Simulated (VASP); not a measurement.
# KHgF2 (P6/mmm) in VASP: single point with PBE

Aim: the single point of KHgF2 with PBE.

Everything below comes from runs of VASP 6.6.1. Logs are shortened: lines on timing, memory, paths and dates and some standing lists are left out, and cuts for length are marked.

## (1) The structure

Symmetry: P6/mmm, No. 191, hexagonal system. The conventional cell has a = 4.917 Å, b = 4.917 Å, c = 9.206 Å, α = 90.00°, β = 90.00°, γ = 120.00°. K (site symmetry 6/mmm) has 2 F at 2.36 Å as nearest neighbours. Hg (site symmetry 6/mmm) has 2 F at 2.25 Å as nearest neighbours. F (site symmetry 6mm) is surrounded by 1 Hg at 2.25 Å and 1 K at 2.36 Å.

The cell was built by a generator and needn't be a form met in nature.

## (2) Single point, PBE

File INCAR:

```
PREC = Accurate ; ENCUT = 520
EDIFF = 1E-6 ; ISMEAR = 0
SIGMA = 0.1 ; LREAL = False
LASPH = True ; NELM = 100
ALGO = Fast ; ISIF = 2
LWAVE = False ; LCHARG = False
GGA = PE ; NBANDS = 26
```

File KPOINTS:

```
Automatic mesh
0
Gamma
  12 12 6
```

File POSCAR:

```
KHgF2
1.0
    4.9173859598      0.0000000000      0.0000000000
   -2.4586929799      4.2585811614      0.0000000000
    0.0000000000      0.0000000000      9.2059955491
K Hg F
1 1 2
Direct
    0.0000000000      0.0000000000      0.5000000000
    0.0000000000      0.0000000000      0.0000000000
    0.0000000000      0.0000000000      0.2440488260
    0.0000000000      0.0000000000      0.7559511740
```

Potentials or basis: VASP PAW PBE potentials, release 64 (K_sv, Hg, F).

On the command line:

```sh
$ cat potpaw_PBE.64/K_sv/POTCAR potpaw_PBE.64/Hg/POTCAR potpaw_PBE.64/F/POTCAR > POTCAR
$ mpirun -np 1 vasp_std > vasp.out
```

OUTCAR:

```text
PREC = Accurate
   ENCUT = 520
   EDIFF = 1E-6
   ISMEAR = 0
   LREAL = False
   LASPH = True
   NELM = 100
   ISIF = 2
   GGA = PE

 ion  position               nearest neighbor table
   1  0.000  0.000  0.500-   3 2.36   4 2.36
   2  0.000  0.000  0.000-   3 2.25   4 2.25
   3  0.000  0.000  0.244-   2 2.25   1 2.36
   4  0.000  0.000  0.756-   2 2.25   1 2.36

  LATTYP: Found a hexagonal cell.
 ALAT       =     4.9173859598
 C/A-ratio  =     1.8721319873

  Lattice vectors:

 A1 = (   4.9173859598,   0.0000000000,   0.0000000000)
 A2 = (  -2.4586929799,   4.2585811614,   0.0000000000)
 A3 = (   0.0000000000,   0.0000000000,   9.2059955491)

Analysis of symmetry for initial positions (statically):
=====================================================================
 Subroutine PRICEL returns:
 Original cell was already a primitive cell.

 Routine SETGRP: Setting up the symmetry group for a
 hexagonal supercell.

 Subroutine GETGRP returns: Found 24 space group operations
 (whereof 24 operations were pure point group operations)
 out of a pool of 24 trial point group operations.

The static configuration has the point symmetry D_6h.

Analysis of symmetry for dynamics (positions and initial velocities):
=====================================================================
 Subroutine PRICEL returns:
 Original cell was already a primitive cell.

 Routine SETGRP: Setting up the symmetry group for a
 hexagonal supercell.

 Subroutine GETGRP returns: Found 24 space group operations
 (whereof 24 operations were pure point group operations)
 out of a pool of 24 trial point group operations.

The dynamic configuration has the point symmetry D_6h.

 Subroutine INISYM returns: Found 24 space group operations
 (whereof 24 operations are pure point group operations),
 and found     1 'primitive' translations

----------------------------------------------------------------------------------------

                                     Primitive cell

  volume of cell :     192.7836

  direct lattice vectors                    reciprocal lattice vectors
[... 86 lines left out ...]
   LNONCOLLINEAR =      F non collinear calculations
   LSORBIT =      F    spin-orbit coupling
   LASPH  =      T    aspherical Exc in radial PAW
   ENCUT  =  520.0 eV  38.22 Ry    6.18 a.u.   9.14  9.14 17.12*2*pi/ulx,y,z
   NELM   =    100;   NELMIN=  2; NELMDL= -5     # of ELM steps
   EDIFF  = 0.1E-05   stopping-criterion for ELM
   LREAL  =      F    real-space projection
   EDIFFG = 0.1E-04   stopping-criterion for IOM
   NSW    =      0    number of steps for IOM
   IBRION =     -1    ionic relax: 0-MD 1-quasi-New 2-CG
   NFREE  =      0    steps in history (QN), initial steepest desc. (CG)
   ISIF   =      2    stress and relaxation
   ISYM   =      2    0-nonsym 1-usesym 2-fastsym
   POTIM  = 0.5000    time-step for ionic-motion
   TEBEG  =    0.0;   TEEND  =   0.0 temperature during run
   PSTRESS=    0.0 pullay stress
   NELECT =      35.0000    total number of electrons
   NUPDOWN=      -1.0000    fix difference up-down
   EMIN   =  10.00;   EMAX   =-10.00  energy-range for DOS
   EFERMI =   0.00;   METHOD = LEGACY
   ISMEAR =     0;   SIGMA  =   0.10  broadening in eV -4-tet -1-fermi 0-gaus
   EFERMI_NEDOS =   21; number of points for ismear=-14 and -15
   IALGO  =     68    algorithm
   IMIX   =      4    mixing-type and parameters
     AMIX     =   0.40;   BMIX     =  1.00
     AMIX_MAG =   1.60;   BMIX_MAG =  1.00
  volume/ion in A,a.u.               =      48.20       325.24
  Fermi-wavevector in a.u.,A,eV,Ry     =   0.926988  1.751754 11.691582  0.859307
  Thomas-Fermi vector in A             =   2.053010
   LORBIT       =      0    0 simple, 1 ext, 2 COOP (PROOUT), +10 PAW based schemes
   GGA     = PE    functional components
   LHFCALC =     F    Hartree Fock is set to
   AEXX    =    0.0000 exact exchange contribution
   IVDW    =     0    specifies the selected vdW correction
   LEPSILON=     F    determine dielectric tensor
   LRPA    =     F    only Hartree local field effects (RPA)
 non-spin polarized calculation
 RMM-DIIS sequential band-by-band and
 Gauss-broadening in eV      SIGMA  =   0.10
  energy-cutoff  :      520.00
  volume of cell :      192.78
 maximum number of plane-waves:      5226
 NGX is ok and might be reduce to    40
   NGX = 19   NGY = 19   NGZ = 35

 number of electron      35.0000001 magnetization

 Free energy of the ion-electron system (eV)
  ---------------------------------------------------
  ext. energy  EPLUGINS =         0.00000000
  ---------------------------------------------------
  free energy    TOTEN  =       -10.36942918 eV

  energy without entropy =      -10.35341603  energy(sigma->0) =      -10.36142261

 E-fermi :  -1.9615     XC(G=0):  -5.1639

 val. band max:       -1.9764523349   @ k =   0.1667   0.1667   0.5000
 cond. band min:      -1.9577764679   @ k =   0.3333   0.0000   0.3333
 fundamental gap:      0.0186758670
 Fermi energy:        -1.9614881699

 k-point     1 :       0.0000    0.0000    0.0000
  band No.  band energies     occupation
      1     -32.6085      2.00000
      2     -24.0664      2.00000
      3     -24.0498      2.00000
      4     -16.2097      2.00000
      5     -16.2097      2.00000
      6     -15.8310      2.00000
[... 685 lines left out ...]
     25       4.5502      0.00000
     26       5.2930      0.00000

 [... further k-points ...]

------------------------ aborting loop because EDIFF is reached ----------------------------------------

  FORCE on cell =-STRESS in cart. coord.  units (eV):
  Direction    XX          YY          ZZ          XY          YZ          ZX
  --------------------------------------------------------------------------------------
  -------------------------------------------------------------------------------------
  Total       -0.0438705     -0.0438705      0.3795932      0.0000000      0.0000000      0.0000000
  in kB       -0.3645974     -0.3645974      3.1547068      0.0000000      0.0000000      0.0000000
  external PRESSURE =       0.8085040 kB  Pullay stress =       0.0000000 kB

 VOLUME and BASIS-vectors are now :
 -----------------------------------------------------------------------------
  energy-cutoff  :      520.00
  volume of cell :      192.78
      direct lattice vectors                 reciprocal lattice vectors
     4.917385960  0.000000000  0.000000000     0.203360080  0.117409997  0.000000000
    -2.458692980  4.258581161  0.000000000     0.000000000  0.234819993  0.000000000
     0.000000000  0.000000000  9.205995549     0.000000000  0.000000000  0.108624862

 POSITION                                       TOTAL-FORCE (eV/Angst)
 -----------------------------------------------------------------------------------
      0.00000      0.00000      4.60300        -0.000000     -0.000000      0.000000
      0.00000      0.00000      0.00000        -0.000000     -0.000000      0.000000
      0.00000      0.00000      2.24671        -0.000000     -0.000000      0.039342
      0.00000      0.00000      6.95928         0.000000      0.000000     -0.039342
 -----------------------------------------------------------------------------------
    total drift:                               -0.000000     -0.000000      0.000000

  FREE ENERGIE OF THE ION-ELECTRON SYSTEM (eV)
  ---------------------------------------------------
  free  energy   TOTEN  =       -10.3694291835 eV

  energy  without entropy=      -10.3534160266  energy(sigma->0) =      -10.36142261
```

OSZICAR:

```text
N       E                     dE             d eps       ncg     rms          rms(c)
DAV:   1     0.287289124827E+03    0.28729E+03   -0.15347E+04  3952   0.111E+03
DAV:   2     0.132889337782E+02   -0.27400E+03   -0.25992E+03  4812   0.304E+02
DAV:   3    -0.129318834327E+02   -0.26221E+02   -0.26028E+02  4946   0.939E+01
[... 12 lines left out ...]
RMM:  16    -0.103694192158E+02   -0.14596E-04   -0.10463E-04  5788   0.291E-02    0.561E-03
RMM:  17    -0.103694246417E+02   -0.54258E-05   -0.52090E-05  5576   0.225E-02    0.558E-03
RMM:  18    -0.103694271310E+02   -0.24893E-05   -0.25930E-05  5333   0.155E-02    0.220E-03
RMM:  19    -0.103694285704E+02   -0.14394E-05   -0.13403E-05  4585   0.916E-03    0.151E-03
RMM:  20    -0.103694291835E+02   -0.61309E-06   -0.55987E-06  3907   0.616E-03
   1 F= -.10369429E+02 E0= -.10361423E+02  d E =-.160132E-01
```

stdout:

```text
POSCAR found type information on POSCAR K HgF
 POSCAR found :  3 types and       4 ions
 scaLAPACK will be used
 LDA part: xc-table for (Slater+PW92), standard interpolation
 POSCAR, INCAR and KPOINTS ok, starting setup
 FFT: planning ... GRIDC
 FFT: planning ... GRID_SOFT
 FFT: planning ... GRID
 WAVECAR not read
 entering main loop
WARNING in EDDRMM: call to ZHEGV failed, returncode =   6  3     13
WARNING in EDDRMM: call to ZHEGV failed, returncode =   8  4     18
WARNING in EDDRMM: call to ZHEGV failed, returncode =   6  3     13
```

Run time: 10 min. Hardware: 1 thread of Intel Xeon Platinum 8488C (Sapphire Rapids), shared host; peak memory 0.58 GiB.

Results:

- Free energy: -10.3694 eV
- Pressure: 0.1 GPa
- Largest force: 0.039 eV/Å
- Band gap on the k mesh: none (metal or under the smearing width)

Forces in eV/Å, atoms in the order of the input:
```
K    0.000  0.000  0.000
Hg   0.000  0.000  0.000
F    0.000  0.000  0.039
F    0.000  0.000 -0.039
```

Caveat: an odd number of electrons without spin polarisation forces a metal; a magnetic or distorted state may lie lower. The run has no spin-orbit coupling, so splittings on Hg are missing.
